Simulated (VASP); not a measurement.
A convergence study with VASP on EuO (rock salt): one setting is varied, all else stays as given below, so the limit is that of these other settings. The cell's lengths are 1 % over those of the tabulated start and one atom is moved, so it is off equilibrium.

```
EuO
1.0
    0.00000     2.59570     2.59570
    2.59570     0.00000     2.59570
    2.59570     2.59570     0.00000
Eu O
1 1
Direct
  0.00000   0.00000   0.00000
  0.48833   0.51167   0.51167
```

Calculation: PBE GGA, VASP's PBE PAW potentials (set 64) (plane waves; VASP). The tightest run used: 1000 eV cut-off, 10×10×10 Γ-centred mesh, Gaussian smearing of 0.050 eV, potentials Eu_2 O.

The 4f electrons are frozen in the core of the lanthanide potential, so 4f levels, which can set the real gap, and their magnetism are missing. Gaps are read on the run's mesh, which can miss a band edge.

Problem. The settings run are ENCUT = 250; ENCUT = 300; ENCUT = 350; ENCUT = 400; ENCUT = 450; ENCUT = 500; ENCUT = 550; ENCUT = 600; ENCUT = 650; ENCUT = 700; ENCUT = 750; ENCUT = 800; ENCUT = 850; ENCUT = 1000. From which on does the stress (every component) stay within 0.5 GPa of the tightest run?

Solution. From ENCUT = 500 on: it is off by 0.10 there and by no more than 0.5 in any finer run, while ENCUT = 450 is off by 0.71.
```csv
setting,E (eV/atom),pressure (GPa),gap on the mesh (eV),plane waves,difference judged (GPa)
ENCUT = 250,-6.7016,-56.71,3.053,332,46.34
ENCUT = 300,-6.6051,-31.88,2.973,424,21.51
ENCUT = 350,-6.5564,-19.06,2.959,534,8.69
ENCUT = 400,-6.5435,-13.29,2.925,647,2.92
ENCUT = 450,-6.5374,-11.08,2.922,769,0.71
ENCUT = 500,-6.5356,-10.47,2.921,907,0.10
ENCUT = 550,-6.5357,-10.43,2.921,1034,0.06
ENCUT = 600,-6.5364,-10.50,2.922,1211,0.13
ENCUT = 650,-6.5371,-10.56,2.922,1363,0.19
ENCUT = 700,-6.5377,-10.52,2.923,1488,0.15
ENCUT = 750,-6.5380,-10.47,2.923,1660,0.10
ENCUT = 800,-6.5382,-10.43,2.923,1823,0.06
ENCUT = 850,-6.5383,-10.39,2.923,1989,0.02
ENCUT = 1000,-6.5383,-10.37,2.923,2565,0.00
```

Left out are rungs that failed or repeat a setting and relaxations that didn't move; long series are thinned to 24 rows.

The compound is EuO in the rock salt structure. The cell was not relaxed at this level, it is distorted from the ideal structure.
